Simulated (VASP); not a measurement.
OSZICAR of a VASP run on ZrSe₂ (1T layered):

OSZICAR:
```
       N       E                     dE             d eps       ncg     rms          rms(c)
DAV:   1     0.166440410699E+03    0.16644E+03   -0.11167E+04  1120   0.127E+03
DAV:   2    -0.115324232961E+02   -0.17797E+03   -0.17543E+03  1448   0.289E+02
DAV:   3    -0.209865544322E+02   -0.94541E+01   -0.94402E+01  1960   0.639E+01
DAV:   4    -0.212858227296E+02   -0.29927E+00   -0.29921E+00  1536   0.890E+00
DAV:   5    -0.212901705318E+02   -0.43478E-02   -0.43477E-02  1768   0.102E+00    0.132E+01
DAV:   6    -0.196548518481E+02    0.16353E+01   -0.78953E+00  1320   0.146E+01    0.533E+00
DAV:   7    -0.195996909063E+02    0.55161E-01   -0.49300E-01  1488   0.422E+00    0.251E+00
DAV:   8    -0.195972028213E+02    0.24881E-02   -0.97688E-02  1496   0.197E+00    0.504E-01
DAV:   9    -0.195988820027E+02   -0.16792E-02   -0.92952E-03  1640   0.739E-01    0.236E-01
DAV:  10    -0.195991897513E+02   -0.30775E-03   -0.11173E-03  1640   0.271E-01    0.704E-02
DAV:  11    -0.195992071569E+02   -0.17406E-04   -0.65451E-05  1424   0.548E-02    0.247E-02
DAV:  12    -0.195992272412E+02   -0.20084E-04   -0.49350E-05  1408   0.428E-02    0.955E-03
DAV:  13    -0.195992304988E+02   -0.32576E-05   -0.27560E-06  1520   0.104E-02    0.317E-03
DAV:  14    -0.195992309431E+02   -0.44427E-06   -0.11358E-06  1456   0.709E-03    0.846E-04
DAV:  15    -0.195992309251E+02    0.17971E-07   -0.75624E-08  1176   0.173E-03
   1 F= -.19599231E+02 E0= -.19599231E+02  d E =-.401139E-10
```

Task: Which electronic solver shows in the log?

Result: It is blocked Davidson (ALGO = Normal, or the opening steps of other solvers). The INCAR had ALGO = Normal.

Task: Can the final energy be trusted as converged?

Result: The run converged. It stopped with EDIFF = 1E-7, NELM = 100 (PBE GGA, plane waves, VASP's PBE PAW potentials (set 64)). Without a dispersion term in the relaxation, distances and binding between the weakly bound layers, chains or molecules are unreliable, and so is what depends on them.

The compound is ZrSe2 in the 1T layered structure. It was relaxed first, which changed the volume by +11 %.
